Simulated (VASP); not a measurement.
OSZICAR of a VASP run on Ga$_{36}$N$_{37}$:

File OSZICAR:
```
       N       E                     dE             d eps       ncg     rms          rms(c)
DAV:   1    -0.444244312759E+03   -0.44424E+03   -0.21816E-05   896   0.113E-02    0.837E-03
RMM:   2    -0.444244311710E+03    0.10492E-05   -0.49675E-06   590   0.426E-03    0.748E-03
RMM:   3    -0.444244311087E+03    0.62336E-06   -0.32283E-06   644   0.276E-03    0.436E-03
RMM:   4    -0.444244311111E+03   -0.24131E-07   -0.65529E-07   561   0.151E-03
   1 F= -.44424431E+03 E0= -.44424430E+03  d E =-.179619E-04  mag=     1.0000
```

### Question
Which electronic solver shows in the log?

### Answer
It is blocked Davidson (ALGO = Normal, or the opening steps of other solvers) and then RMM-DIIS (ALGO = Fast or VeryFast). The INCAR had ALGO = Fast.

### Question
How was spin treated?

### Answer
Collinear spin (ISPIN = 2): the summary line carries one mag value, 1.00 μB in the cell.

### Question
Can the final energy be trusted as converged?

### Answer
The calculation finished and met its thresholds. It stopped with EDIFF = 1E-6, NELM = 100 (PBE GGA, plane waves, VASP's PBE PAW potentials (set 64)). This is a single-point run: the ions were held fixed, so only the electronic energy is converged, and the log doesn't show whether the geometry is relaxed.  The cell is charged, with a uniform compensating background.  The supercell is sampled at Γ alone, which is coarse: total energies, pressure and levels can be off, energies of defects by several tenths of an eV.

The cell is a supercell with a defect, built from GaN (wurtzite): N_i, charge +2. The total moment is imposed (NUPDOWN), so this need not be the lowest spin state.
